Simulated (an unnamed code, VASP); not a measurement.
# SnO2 (1T-SnO2 3 layers, AA): VASP beside the unnamed code

Wanted: the spread between two codes on one cell, functional and k mesh. The cell is taken from a series of runs on this material, whose earlier steps may have relaxed, scaled, displaced or heated it; both programs get it as it stands.

Program: the unnamed code. Level of theory: plane waves, with VASP 6.6.1 beside it; PBE with D4 and PBE, spin-orbit coupling. Results are calculated unless marked as measured.

## Step 1: The structure

The cell holds 9 atoms: 6 O and 3 Sn. Its edges and angles: a = 3.214 Å, b = 3.214 Å, c = 29.130 Å, α = 90.0°, β = 90.0°, γ = 120.0°. Vacuum lies along c.

## Step 2: unnamed code: single point, PBE with D4

The unnamed code runs on its default PAW (the set named soft_2) files.

With cell and atoms fixed, the geometry can't cause a difference; cores, projectors, grids and the points listed under the comparison can.

input.yaml reads:

```yaml
crystal:
  lattice:
    - [3.2142496997, 0.0, 0.0]
    - [-1.6071248499, 2.7836218941, 0.0]
    - [0.0, 0.0, 29.1302968556]
  atoms:
    - { symbol: O, position: [0.6666666667, 0.3333333333, 0.3089566867] }
    - { symbol: Sn, position: [0.0, 0.0, 0.3437686084] }
    - { symbol: O, position: [0.3333333333, 0.6666666667, 0.3784620128] }
    - { symbol: O, position: [0.6666666667, 0.3333333333, 0.4653328187] }
    - { symbol: Sn, position: [0.0, 0.0, 0.5] }
    - { symbol: O, position: [0.3333333333, 0.6666666667, 0.5346671813] }
    - { symbol: O, position: [0.6666666667, 0.3333333333, 0.6215379872] }
    - { symbol: Sn, position: [0.0, 0.0, 0.6562313916] }
    - { symbol: O, position: [0.3333333333, 0.6666666667, 0.6910433133] }
kpoints:
  mp_grid: { grid: [18, 18, 1] }
  band_path:
    path: [[0, 0, 0], [0.5, 0, 0], [0.33333333, 0.33333333, 0], [0, 0, 0]]
    npoints: 16
hamiltonian:
  xc: pbe
  dispersion: d4
scf:
  occupations: { method: fermi_dirac, width: 0.02585 }
  convergence: { dr2_threshold: 1.0e-10 }
efield:
  axis: 3
  dipole_correction: true
  ramp_position: 0.97
  ramp_width: 0.06
  amplitude: 0
output:
  dos: { projected: true, e_range: [-6, 5] }
  bader: true
  write_potential: true
  write_density: true
  volumetric_format: npy
  elf: true
```

Started as:

```sh
$ dft run input.yaml --threads 4 --pin off --max-ram 6144MiB --backend cpu --events-out ev --progress --plain --runs-dir out
```

Numbers of over 12 decimals in the logs are rounded to 6 here.

The log of the run:

```text
Engine: dft, x86_64-unknown-linux-gnu
Pseudopotentials: kind: paw
Pseudopotential: O, paw, valence charge 6, recommended cutoff 420 eV (normal), O.paw
Pseudopotential: Sn, paw, valence charge 14, recommended cutoff 420 eV (normal), Sn.paw
Functional definition: PBE
  parameter kappa = 0.804
  parameter beta = 0.066725
  exchange = pbe_x(kappa = kappa, mu = beta*pi^2/3)
  correlation = pbe_c(beta = beta)
Crystal: 9 atoms, lattice volume = 260.636 Å³
Basis set: ecut = 420 eV, 5173 PW (Γ)
Bands: 48, of which v1, the nominal top of the filled ones, is band 39 counted from 1 (38 counted from 0)
Symmetry: 6 space group operations
k-points: 37 of 324 (time reversal used)
Non-local potential: O, projectors of the file, l = 0: 2, l = 1: 2, l = 2: 1
Non-local potential: Sn, projectors of the file, l = 0: 2, l = 1: 2, l = 2: 2, l = 3: 2
PAW form: soft (Blöchl's): semilocal exchange-correlation on the pseudo side does not see the compensation charge
PAW one-centre angular grid: O, 110 points (default); XC on 64 Gauss nodes
PAW one-centre angular grid: Sn, 590 points (default); XC on 64 Gauss nodes
Initial density: superposition of atomic densities (neutral atoms: chi_scale 0, normalization atom), corrected by the library's trained network
Initial wavefunctions: pseudopotential atomic-orbital guess
Functional: x = pbe(κ = 0.804, μ = 0.219515), c = pbe(β = 0.066725)
SCF iter   1: F=—  HF=-21477.307478 eV  |F-HF|=—  |Δ(HF+E_count)|=         —  Δρ=1.25e-3  dr2=3.18e-3  ethr=1.77e-3  p=-0.000 e·Å  D=-2.15e-14 V/Å  ΔV_dip=0.00 eV  dr2_dipole=7.29e-8  V_vac-E_F(+/−)=7.06/7.06 eV  ⟨swp⟩=9.5  Hψ=8884  notcnv=0
efield: sawtooth ramp at fractional position 0.9700 (set: `efield.ramp_position`, or a place that a band, a saddle search or an elastic batch's reference lends), width 0.0600; the density the first Hamiltonian is built on has a dipole p = -0.000 e·Å; the dipole correction subtracts the counter field D = -2.15e-14 V/Å, which shifts the + side's vacuum level by +0.00 eV against the − side's; the planar-averaged density in the ramp window peaks in size at 1.1e-6 e/Å³
preconditioner: auto → Resta (q_TF=auto, 2.231 Å⁻¹)  ε∞=2.2  [insulator: Δε(μ)=2.148 eV  Ē_g=18.632 eV  σ=0.026 eV  W_gap=1.00  n_scr=20 (ndim 8)  ℏωp=20.3 eV  f_vac=0.539  D(μ)=0.00/eV (n_scr^D=0)  ε∞_Penn≈2.2  vacuum switching on, ρ_ref=2.5e-2 e/Å³]
SCF iter   2: F=—  HF=-21477.309891 eV  |F-HF|=—  |Δ(HF+E_count)|=   2.41e-3  Δρ=7.55e-4  dr2=7.94e-4  ethr=4.07e-6  p=-0.000 e·Å  D=-7.95e-5 V/Å  ΔV_dip=0.00 eV  dr2_dipole=8.93e-8  V_vac-E_F(+/−)=7.10/7.10 eV  ⟨swp⟩=3.4  Hψ=4950  notcnv=0  defer=115
SCF iter   3: F=—  HF=-21477.310179 eV  |F-HF|=—  |Δ(HF+E_count)|=   2.89e-4  Δρ=3.70e-4  dr2=2.63e-4  ethr=1.02e-6  p=0.000 e·Å  D=2.74e-6 V/Å  ΔV_dip=-0.00 eV  dr2_dipole=1.09e-8  V_vac-E_F(+/−)=7.09/7.09 eV  ⟨swp⟩=2.1  Hψ=2419  notcnv=0  defer=115
SCF iter   4: F=—  HF=-21477.310406 eV  |F-HF|=—  |Δ(HF+E_count)|=   2.27e-4  Δρ=2.31e-4  dr2=1.70e-4  ethr=3.37e-7  p=-0.000 e·Å  D=-1.30e-5 V/Å  ΔV_dip=0.00 eV  dr2_dipole=1.81e-8  V_vac-E_F(+/−)=7.10/7.10 eV  ⟨swp⟩=3.1  Hψ=3694  notcnv=0  defer=115
SCF iter   5: F=—  HF=-21477.310390 eV  |F-HF|=—  |Δ(HF+E_count)|=   1.57e-5  Δρ=4.89e-5  dr2=5.29e-6  ethr=2.19e-7  p=0.000 e·Å  D=8.38e-6 V/Å  ΔV_dip=-0.00 eV  dr2_dipole=9.78e-10  V_vac-E_F(+/−)=7.10/7.10 eV  ⟨swp⟩=2.0  Hψ=2025  notcnv=0  defer=115
SCF iter   6: F=—  HF=-21477.310213 eV  |F-HF|=—  |Δ(HF+E_count)|=   1.77e-4  Δρ=1.64e-5  dr2=5.89e-7  ethr=6.78e-9  p=-0.000 e·Å  D=-4.26e-6 V/Å  ΔV_dip=0.00 eV  dr2_dipole=4.62e-10  V_vac-E_F(+/−)=7.10/7.10 eV  ⟨swp⟩=2.9  Hψ=3246  notcnv=0  defer=115
SCF iter   7: F=—  HF=-21477.310213 eV  |F-HF|=—  |Δ(HF+E_count)|=   5.64e-7  Δρ=7.78e-6  dr2=1.37e-7  ethr=7.55e-10  p=0.000 e·Å  D=1.52e-6 V/Å  ΔV_dip=-0.00 eV  dr2_dipole=2.66e-10  V_vac-E_F(+/−)=7.10/7.10 eV  ⟨swp⟩=3.0  Hψ=3642  notcnv=0  defer=115
SCF iter   8: F=—  HF=-21477.310214 eV  |F-HF|=—  |Δ(HF+E_count)|=   1.33e-7  Δρ=4.67e-6  dr2=5.60e-8  ethr=1.76e-10  p=-0.000 e·Å  D=-4.77e-6 V/Å  ΔV_dip=0.00 eV  dr2_dipole=7.27e-10  V_vac-E_F(+/−)=7.10/7.10 eV  ⟨swp⟩=2.0  Hψ=2486  notcnv=0  defer=115
SCF iter   9: F=—  HF=-21477.310214 eV  |F-HF|=—  |Δ(HF+E_count)|=   1.94e-9  Δρ=1.86e-6  dr2=9.69e-9  ethr=7.18e-11  p=0.000 e·Å  D=2.53e-6 V/Å  ΔV_dip=-0.00 eV  dr2_dipole=4.17e-10  V_vac-E_F(+/−)=7.10/7.10 eV  ⟨swp⟩=2.0  Hψ=3018  notcnv=0  defer=115
SCF iter  10: F=—  HF=-21477.310214 eV  |F-HF|=—  |Δ(HF+E_count)|=   1.80e-9  Δρ=6.20e-7  dr2=9.22e-10  ethr=1.24e-11  p=-0.000 e·Å  D=-1.24e-6 V/Å  ΔV_dip=0.00 eV  dr2_dipole=6.30e-11  V_vac-E_F(+/−)=7.10/7.10 eV  ⟨swp⟩=2.5  Hψ=3538  notcnv=0  defer=115
SCF iter  11: F=-21477.310214 eV  HF=-21477.310214 eV  |F-HF|=0.00e0  |Δ(HF+E_count)|=  2.33e-10  Δρ=2.09e-7  dr2=8.47e-11  ethr=1.00e-12  p=0.000 e·Å  D=4.40e-9 V/Å  ΔV_dip=-0.00 eV  dr2_dipole=2.47e-13  V_vac-E_F(+/−)=7.10/7.10 eV  ⟨swp⟩=12.6  Hψ=8038  notcnv=0
SCF 1 converged in 11 iterations: F = -21477.310214 eV  dr2 = 8.47e-11
  greatest PAW one-centre occupation: 0.996 electrons in one spin orbital (limit 2), on the Sn atom at site 4 (counted from 0), in its partial waves of l = 2
NSCF: frozen V_eff on 49 k-points
efield: sawtooth ramp at fractional position 0.9700 (kept from the solve that this one continues, or follows in the run), width 0.0600; the density the first Hamiltonian is built on has a dipole p = 0.000 e·Å; the dipole correction subtracts the counter field D = 4.40e-9 V/Å, which shifts the + side's vacuum level by -0.00 eV against the − side's; the planar-averaged density in the ramp window peaks in size at 2.9e-6 e/Å³
WARN: The output density's exchange-correlation potential varies sharply where the density is thin. Do not read a vacuum level from v_tot or v_xc, or from such a field of the output density. On a cell that repeats whose density bears no net charge and no dipole along the vacuum's axis use v_es (v_loc + v_h of the components); under efield.dipole_correction with no amplitude use v_es + v_field, which holds any externa [...]
SCF converged after 11 iterations
Free energy (F): -21477.310214 eV
Harris-Foulkes:  -21477.310214 eV  (|F-HF|=0.00e0)
Internal energy: -21477.310214 eV  (E = F + TS)
E sigma→0 (E₀):  -21477.310214 eV
Fermi energy:    0.052934 eV
Dipole field:    D = -0.000001 V/Å  (p = -0.000001 e·Å, saw-weighted, corrected)
Work function:   Φ+ = 7.0967 eV   Φ− = 7.0967 eV
Levels:          The Fermi level and band energies are counted from a zero that moves with the ramp; work functions are not
--- Per-component energies (eV) ---
  E_band       = -958.026370
  E_kinetic    = 1615.574649
  E_local      = -95039.421976  (includes V_loc(G=0)·N_el)
  E_nonlocal   = 199.345759
  E_hartree    = 47218.992047
  E_xc         = -1581.807744
  E_vxc        = -844.583142  (∫ρ·V_xc dr)
  E_paw        = -13387.556260  (= ΣΔE_a)
  E_vpaw       = -1326.940816  (= ΣTr[D̂ρ^β])
  E_aug_tail   = 0.014430  (compensation charges beyond the density's cutoff)
  E_efield     = 0.000000  (sawtooth field / dipole correction)
  E_vefield    = 0.000000  (∫n·V_field dr)
  E_ewald      = 39499.386173
  E_disp       = -1.837292  (pairwise vdW)
  E_smearing   = -0.000000  (= −TS)
  E_closure    = -0.000000  (closes the sum)
  Σ components = -21477.310214   (vs F -21477.310214, Δ=0.00e0)
--- Band table (eV; the first three rows and the last of 37) ---
  k-point 0: bands = [... 35 lower, -1.8933, -1.8933, -1.7992, -1.2755, 1.0736, 1.6020, 2.1591, 4.5579, ... 5 higher]
  k-point 1: bands = [... 35 lower, -1.8446, -1.8213, -1.6204, -1.2226, 1.2694, 1.7494, 2.2691, 4.6676, ... 5 higher]
  k-point 2: bands = [... 35 lower, -1.7560, -1.7365, -1.4636, -1.1426, 1.7635, 2.1394, 2.5662, 4.9613, ... 5 higher]
  k-point 36: bands = [... 35 lower, -1.3610, -1.3610, -1.1556, -1.1556, 5.0935, 5.1301, 5.1645, 8.1323, ... 5 higher]
--- Bader charges: 9 sites ---
  site symbol  charge [e]  shift [e]
     0      O     -1.1832     0.0061
     1     Sn      2.3651     0.0122
     2      O     -1.1820     0.0061
     3      O     -1.1825     0.0061
     4     Sn      2.3652     0.0123
     5      O     -1.1825     0.0061
     6      O     -1.1820     0.0061
     7     Sn      2.3651     0.0122
     8      O     -1.1832     0.0061
  estimated error of the sums over rays = 3.9e-4 e
```

Elapsed: 29 s, on 4 threads of AMD EPYC 9R14 (Zen 4), shared host; peak memory 0.95 GiB.

## Step 3: VASP: single point, PBE with D4

The same cell, functional, mesh and smearing now go to VASP, with its own data sets.

Lines of VASP's logs that name or quote its potential files are left out.

INCAR reads:

```
SYSTEM = SnO2
PREC = Accurate
ENCUT = 520
EDIFF = 1E-06
NELM = 120
ISMEAR = -1
SIGMA = 0.02585
LREAL = .FALSE.
ALGO = Normal
GGA = PE
IVDW = 13
NBANDS = 48
LORBIT = 11
LWAVE = .FALSE.
LCHARG = .FALSE.
ISIF = 2
LDIPOL = .TRUE.
IDIPOL = 3
DIPOL = 0.5 0.5 0.5
LVHAR = .TRUE.
LASPH = .TRUE.
GGA_COMPAT = .FALSE.
EFERMI = MIDGAP
NELMDL = -8
KPAR = 2
```

POSCAR reads:

```
SnO2
1.0
    3.2142496997      0.0000000000      0.0000000000
   -1.6071248499      2.7836218941      0.0000000000
    0.0000000000      0.0000000000     29.1302968556
O Sn
6 3
Direct
    0.6666666667      0.3333333333      0.3089566867
    0.3333333333      0.6666666667      0.3784620128
    0.6666666667      0.3333333333      0.4653328187
    0.3333333333      0.6666666667      0.5346671813
    0.6666666667      0.3333333333      0.6215379872
    0.3333333333      0.6666666667      0.6910433133
    0.0000000000      0.0000000000      0.3437686084
    0.0000000000      0.0000000000      0.5000000000
    0.0000000000      0.0000000000      0.6562313916
```

KPOINTS reads:

```
Automatic mesh
0
Gamma
18 18 1
0 0 0
```

The projector-augmented-wave data sets are O and Sn_d (PBE family, release 64).

Started as:

```sh
$ mpirun -np 2 vasp_std
```

The log of the run:

```text
[banner, memory and clock lines left out]
running    2 mpi-ranks, on    1 nodes
 distrk:  each k-point on    1 cores,    2 groups
 distr:  one band on    1 cores,    1 groups

 POSCAR found type information on POSCAR O Sn
 POSCAR found :  2 types and       9 ions
 LDA part: xc-table for (Slater+PW92), standard interpolation
 POSCAR, INCAR and KPOINTS ok, starting setup
 FFT: planning ... GRIDC
 FFT: planning ... GRID_SOFT
 FFT: planning ... GRID
 WAVECAR not read
 entering main loop
       N       E                     dE             d eps       ncg     rms          rms(c)
DAV:   1     0.101911708329E+04    0.10191E+04   -0.37854E+04  3984   0.189E+03
DAV:   2     0.113150878373E+03   -0.90597E+03   -0.86959E+03  4256   0.559E+02
DAV:   3    -0.529901230359E+02   -0.16614E+03   -0.16411E+03  4216   0.226E+02
DAV:   4    -0.630310469909E+02   -0.10041E+02   -0.99746E+01  4304   0.634E+01
DAV:   5    -0.633474997933E+02   -0.31645E+00   -0.31617E+00  4328   0.111E+01
DAV:   6    -0.633622227919E+02   -0.14723E-01   -0.14721E-01  5048   0.232E+00
DAV:   7    -0.633626455809E+02   -0.42279E-03   -0.42278E-03  5032   0.336E-01
DAV:   8    -0.633626529149E+02   -0.73340E-05   -0.73339E-05  5408   0.443E-02    0.186E+01
DAV:   9    -0.543168829593E+02    0.90458E+01   -0.34799E+01  5544   0.714E+01    0.704E+00
DAV:  10    -0.545142289098E+02   -0.19735E+00   -0.36979E+00  3936   0.918E+00    0.411E+00
DAV:  11    -0.544670209491E+02    0.47208E-01   -0.46234E-01  5280   0.521E+00    0.117E+00
DAV:  12    -0.544472154763E+02    0.19805E-01   -0.11338E-01  5584   0.372E+00    0.183E-01
DAV:  13    -0.544494561515E+02   -0.22407E-02   -0.13414E-02  4656   0.106E+00    0.104E-01
DAV:  14    -0.544496641079E+02   -0.20796E-03   -0.15528E-03  5344   0.374E-01    0.273E-02
[...]
DAV:  18    -0.544499298569E+02   -0.92892E-04   -0.57067E-06  3664   0.125E-02    0.752E-03
DAV:  19    -0.544499991008E+02   -0.69244E-04   -0.78875E-06  3480   0.141E-02    0.189E-03
DAV:  20    -0.544500152714E+02   -0.16171E-04   -0.93810E-07  2944   0.673E-03    0.107E-03
DAV:  21    -0.544500208211E+02   -0.55497E-05   -0.41596E-07  2824   0.383E-03    0.771E-04
DAV:  22    -0.544500262101E+02   -0.53889E-05   -0.15559E-07  2648   0.237E-03    0.355E-04
DAV:  23    -0.544500288159E+02   -0.26058E-05   -0.78909E-08  2568   0.177E-03    0.160E-04
DAV:  24    -0.544500315402E+02   -0.27244E-05   -0.13059E-07  2560   0.129E-03    0.164E-04
DAV:  25    -0.544500321246E+02   -0.58433E-06   -0.25146E-08  2592   0.119E-03
   1 F= -.56290637E+02 E0= -.56290637E+02  d E =-.903669E-20
```

From OUTCAR (step 3):

```text
ion  position               nearest neighbor table
   1  0.667  0.333  0.309-   7 2.11   7 2.11   7 2.11
   2  0.333  0.667  0.378-   7 2.11   7 2.11   7 2.11
   3  0.667  0.333  0.465-   8 2.11   8 2.11   8 2.11
   4  0.333  0.667  0.535-   8 2.11   8 2.11   8 2.11
   5  0.667  0.333  0.622-   9 2.11   9 2.11   9 2.11
   6  0.333  0.667  0.691-   9 2.11   9 2.11   9 2.11
   7  0.000  0.000  0.344-   2 2.11   2 2.11   2 2.11   1 2.11   1 2.11   1 2.11
   8  0.000  0.000  0.500-   3 2.11   4 2.11   3 2.11   4 2.11   3 2.11   4 2.11
   9  0.000  0.000  0.656-   5 2.11   5 2.11   5 2.11   6 2.11   6 2.11   6 2.11

  LATTYP: Found a hexagonal cell.
 ALAT       =     3.2142496997
 C/A-ratio  =     9.0628605669

 Subroutine GETGRP returns: Found 12 space group operations
 (whereof 12 operations were pure point group operations)

The static configuration has the point symmetry D_3d.

 Found     37 irreducible k-points:

   k-points           NKPTS =     37   k-points in BZ     NKDIM =     37   number of bands    NBANDS=     48

   dimension x,y,z NGX =    24 NGY =   24 NGZ =  224
   dimension x,y,z NGXF=    48 NGYF=   48 NGZF=  448

   ENCUT  =  520.0 eV  38.22 Ry    6.18 a.u.   5.98  5.98 54.16*2*pi/ulx,y,z

   NELECT =      78.0000    total number of electrons

 k-points in reciprocal lattice and weights: Automatic mesh
   0.00000000  0.00000000  0.00000000       0.003
   0.05555556  0.00000000  0.00000000       0.019
   0.11111111  0.00000000  0.00000000       0.019
   0.16666667  0.00000000  0.00000000       0.019
   0.22222222  0.00000000  0.00000000       0.019
   0.27777778  0.00000000  0.00000000       0.019
   0.33333333  0.00000000  0.00000000       0.019
   0.38888889 -0.00000000  0.00000000       0.019
   0.44444444  0.00000000  0.00000000       0.019
[...]
0.33333333  0.27777778  0.00000000       0.037
   0.33333333  0.33333333  0.00000000       0.006

 dipolmoment           0.000000      0.000000     -0.000000 electrons x Angstroem

 average (electrostatic) potential at core
       1 -75.9339       2 -75.9623       3 -75.9614       4 -75.9614       5 -75.9623
       6 -75.9339       7-107.6805       8-107.6922       9-107.6805

 E-fermi :  -1.4114

 k-point     1 :       0.0000    0.0000    0.0000
  band No.  band energies     occupation
    ...
     35      -3.3216      2.00000
     36      -3.3010      2.00000
     37      -3.3010      2.00000
     38      -3.2052      2.00000
     39      -2.6799      2.00000
     40      -0.3482      0.00000
     41       0.1805      0.00000
     42       0.7361      0.00000
     43       3.1544      0.00000
     44       3.2689      0.00000
    ...

 k-point     2 :       0.0556    0.0000    0.0000
  band No.  band energies     occupation
    ...
     35      -3.2743      2.00000
     36      -3.2522      2.00000
     37      -3.2278      2.00000
     38      -3.0250      2.00000
     39      -2.6260      2.00000
     40      -0.1517      0.00000
     41       0.3284      0.00000
     42       0.8464      0.00000
     43       3.2640      0.00000
     44       3.3871      0.00000
    ...

 k-point     3 :       0.1111    0.0000    0.0000
  band No.  band energies     occupation
    ...
     35      -3.1914      2.00000
     36      -3.1639      2.00000
     37      -3.1411      2.00000
     38      -2.8665      2.00000
     39      -2.5442      2.00000
     40       0.3441      0.00000
     41       0.7195      0.00000
     42       1.1444      0.00000
     43       3.5573      0.00000
     44       3.7051      0.00000
    ...

  DFT-D4 for vdW energy calculation

  Edisp (eV):   -1.84061

  Total       0.56393     0.56393     0.15864    -0.00000     0.00000     0.00000
  in kB       3.46657     3.46657     0.97518    -0.00000     0.00000     0.00000
  external pressure =        2.64 kB  Pullay stress =        0.00 kB

  energy-cutoff  :      520.00
  volume of cell :      260.64
      direct lattice vectors                 reciprocal lattice vectors
     3.214249700  0.000000000  0.000000000     0.311114597  0.179622096  0.000000000
    -1.607124850  2.783621894  0.000000000     0.000000000  0.359244193  0.000000000
     0.000000000  0.000000000 29.130296856     0.000000000  0.000000000  0.034328521

 POSITION                                       TOTAL-FORCE (eV/Angst)
 -----------------------------------------------------------------------------------
      1.60712      0.92787      9.00000        -0.000000     -0.000000     -0.047776
     -0.00000      1.85575     11.02471         0.000000     -0.000000      0.046606
      1.60712      0.92787     13.55528        -0.000000     -0.000000     -0.048054
     -0.00000      1.85575     15.57501        -0.000000      0.000000      0.048054
      1.60712      0.92787     18.10559        -0.000000      0.000000     -0.046606
     -0.00000      1.85575     20.13030         0.000000      0.000000      0.047776
      0.00000      0.00000     10.01408        -0.000000      0.000000     -0.006635
      0.00000      0.00000     14.56515        -0.000000      0.000000      0.000000
      0.00000      0.00000     19.11622        -0.000000      0.000000      0.006635
 -----------------------------------------------------------------------------------
    total drift:                                0.000000      0.000000      0.000000

  FREE ENERGIE OF THE ION-ELECTRON SYSTEM (eV)
  ---------------------------------------------------
  free  energy   TOTEN  =       -56.2906373669 eV

  energy  without entropy=      -56.2906373669  energy(sigma->0) =      -56.29063737

 vacuum level on the upper side and lower side of the slab         5.759         5.759

 total charge
# of ion       s       p       d       tot
------------------------------------------
    1        1.576   3.425   0.000   5.001
    2        1.578   3.427   0.000   5.005
    3        1.578   3.428   0.000   5.006
    4        1.578   3.428   0.000   5.006
    5        1.578   3.427   0.000   5.005
    6        1.576   3.425   0.000   5.001
    7        0.918   1.044  10.312  12.274
    8        0.918   1.047  10.314  12.279
    9        0.918   1.044  10.312  12.274
--------------------------------------------------
tot         12.216  23.696  30.939  66.851

[... 3 further parts left out ...]
```

## Step 4: Comparison

Known differences besides the potentials themselves: the cutoff is 420 eV in the unnamed code and 520 eV in VASP. Total energies have different zeros and are not compared.

Compared:

| quantity | unnamed code | VASP | difference |
| --- | --- | --- | --- |
| gap on the k mesh (eV) | 2.150 | 2.126 | +0.023 |

A gap on the mesh is an upper bound, since the band edges may lie between its points. Where the cell holds vacuum, a pressure given here is an average over it and none of the material.

(Part 1 of 2 ends here.)

[Lines on the potential files, build, host, timing and source positions are cut from VASP's logs without a mark.]

[Logs are printed without paths, hosts, clocks, repeated set-up lines and the standing remarks that a program may print on its own settings, such as how far it seeks lower states.]

[Hosts, paths, dates, database ids (printed as entryN), source tags and the programs' standing remarks are cut or masked in the printed files.]

[VASP runs that did not converge can be left out without a line of their own.]
